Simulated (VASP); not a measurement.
A run of VASP 6.6.1 is set up as follows.

Contents of INCAR:

```
ALGO     = Normal         # electronic algorithm
DIPOL    = 0.5 0.5 0.467
EDIFF    = 1E-7           # SCF threshold, eV
ENCUT    = 520            # plane-wave cutoff, eV
GGA      = PS             # functional
IDIPOL   = 3            
ISIF     = 2              # what is computed and relaxed
ISMEAR   = 1              # smearing method
IVDW     = 12             # dispersion correction
KPAR     = 4            
LASPH    = True           # aspherical terms in the spheres
LCHARG   = True           # write CHGCAR
LDIPOL   = True         
LREAL    = False          # projectors in reciprocal space
LVACPOTAV= True         
LVHAR    = True         
LWAVE    = False          # write WAVECAR
NELM     = 100            # most SCF steps
PREC     = Accurate       # precision mode
SIGMA    = 0.1            # smearing width, eV
```

Contents of KPOINTS:

```
k-points
0
Gamma
  13 13 1
```

File POSCAR:

```
Ta4Ag4N3                                
1.0
    2.9092759800      0.0000000000      0.0000000000
   -1.4546379900      2.5195068800      0.0000000000
    0.0000000000      0.0000000000     30.3978581400
  Ta              N               Ag            
     4     3     4
Selective dynamics
Direct
     0.0000000000000000    0.0000000000000000    0.1973823300000035   F   F   F
     0.0000000000000000    0.0000000000000000    0.2915012355340517   T   T   T
     0.0000000000000000    0.0000000000000000    0.3859155661839385   T   T   T
     1.0000000000000000    0.0000000000000000    0.4802121946815812   T   T   T
     0.3333330000000032    0.6666669999999968    0.2451088109272691   T   T   T
     0.3333330000000032    0.6666669999999968    0.3387051559468098   T   T   T
     0.3333330000000032    0.6666669999999968    0.4323068843559870   T   T   T
     1.0000000000000000    0.0000000000000000    0.5685527304164602   T   T   T
     0.6666669999999968    0.3333330000000032    0.6438044492728371   T   T   T
     0.3333330000000032    0.6666669999999968    0.7182089309901801   T   T   T
     1.0000000000000000    0.0000000000000000    0.7930308331663952   T   T   T
```

Potentials or basis: VASP PAW PBE potentials, release 64 (Ta_pv, N, Ag).

Launch:

```bash
$ cat potpaw_PBE.64/Ta_pv/POTCAR potpaw_PBE.64/N/POTCAR potpaw_PBE.64/Ag/POTCAR > POTCAR
$ mpirun -np 4 vasp_std > vasp.out
```

Estimate the dispersion energy per atom.

-0.447 eV.

Estimate the work function of the upper face.

4.41 eV.

Predict the largest force.

0.053 eV/Å.

Predict the band gap on the k mesh.

none (metal or under the smearing width).

Forces on the atoms (eV/Å):
```
Ta   0.000  0.000  0.053
Ta   0.000  0.000 -0.008
Ta   0.000  0.000 -0.008
Ta   0.000  0.000  0.014
N    0.000  0.000 -0.010
N    0.000  0.000 -0.003
N    0.000  0.000  0.002
Ag   0.000  0.000 -0.007
Ag   0.000  0.000 -0.010
Ag   0.000  0.000 -0.009
Ag   0.000  0.000 -0.015
```

Caveat: the PAW data sets were made with another functional, which shifts forces and pressure a little. Spin-orbit coupling is left out, which matters for the levels of Ta.

Cost: the VASP run behind this needed 7.7 min on 4 MPI ranks of Intel Xeon Platinum 8488C (Sapphire Rapids). The host was shared with other jobs.
